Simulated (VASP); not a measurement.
Consider the following.

```
CELL_PARAMETERS angstrom
      0.00000     3.05381     3.05381
      3.05381     0.00000     3.05381
      3.05381     3.05381     0.00000
ATOMIC_POSITIONS crystal
  In 0.00000 0.00000 0.00000
  As 0.25000 0.25000 0.25000
```

Computed with r2SCAN meta-GGA, VASP's PBE PAW potentials (set 64) (plane waves; VASP). Numerical set-up: 480 eV cut-off, 10×10×10 Γ-centred mesh, Gaussian smearing of 0.050 eV, potentials In_d As.

Unless said otherwise, spin-orbit coupling is left out, though it shifts the bands of the heavy elements here.

Each row applies one change to this cell, which was relaxed at other settings and keeps the small stress of the first row; at a fixed cut-off the stress holds a Pulay part, so it need not integrate to ΔE exactly. Stress is in GPa, positive when the cell is compressed; gaps are those on the k-mesh, and 0.00 means metallic.

```csv
change,ΔE (meV/atom),σxx,σyy,σzz,"largest shear component, with its sign (GPa)",gap (eV)
none,0.0,0.05,0.05,0.05,0.00,0.08
shear strain γ_xy = +0.5 % with the ions relaxed,0.1,0.05,0.05,0.05,-0.19,0.07
shear strain γ_xy = -0.5 % with the ions relaxed,0.1,0.05,0.05,0.05,0.19,0.07
shear strain γ_xy = +1.0 % with the ions relaxed,0.3,0.05,0.05,0.05,-0.39,0.05
shear strain γ_xy = -1.0 % with the ions relaxed,0.3,0.05,0.05,0.05,0.39,0.05
shear strain γ_xy = +1.5 % with the ions relaxed,0.8,0.06,0.06,0.05,-0.58,0.04
shear strain γ_xy = -1.5 % with the ions relaxed,0.8,0.06,0.06,0.05,0.58,0.04
shear strain γ_xy = +2.0 % with the ions relaxed,1.4,0.06,0.06,0.05,-0.77,0.03
shear strain γ_xy = -2.0 % with the ions relaxed,1.4,0.06,0.06,0.05,0.77,0.03
shear strain γ_xy = +2.5 % with the ions relaxed,2.1,0.07,0.07,0.05,-0.96,0.01
shear strain γ_xy = -2.5 % with the ions relaxed,2.1,0.07,0.07,0.05,0.96,0.01
shear strain γ_xy = +3.0 % with the ions relaxed,3.1,0.08,0.08,0.05,-1.15,0.00
shear strain γ_xy = -3.0 % with the ions relaxed,3.1,0.08,0.08,0.06,1.15,0.00
```

Failed runs are left out, and for metals the shear rows, which the mesh's noise covers.

The compound is InAs in the zinc blende structure.
